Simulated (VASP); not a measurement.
Input:

```
CELL_PARAMETERS angstrom
     -1.90085     1.90085     1.90085
      1.90085    -1.90085     1.90085
      1.90085     1.90085    -1.90085
ATOMIC_POSITIONS crystal
  K  0.00000 0.00000 0.00000
```

These are PBE GGA, VASP's PBE PAW potentials (set 64) (plane waves; VASP) values and carry that method's errors. Settings: 500 eV cut-off, 13×13×13 Γ-centred mesh, first-order Methfessel-Paxton smearing of 0.10 eV, potentials K_sv.

### Question
The ions, cell shape and volume at an external pressure of 20.0 GPa are relaxed. Predict the relaxed structure.

### Answer

```
CELL_PARAMETERS angstrom
     -1.91085     1.91085     1.91085
      1.91085    -1.91085     1.91085
      1.91085     1.91085    -1.91085
ATOMIC_POSITIONS crystal
  K  0.00000 0.00000 0.00000
```
Space group Im-3m (229), at a tolerance of 0.03 Å.

### Question
How do energy and volume change from the first to the last step?

### Answer
The energy (σ→0) changes by -55.6 meV/atom and the volume by +1.6 %, in 3 ionic steps.

The compound is K in the bcc structure. This run relaxes it under an external pressure of 20 GPa, where real potassium is no longer bcc, so the result is a compressed bcc cell and not the stable phase. Symmetry was kept, so distortions that lower it aren't found.
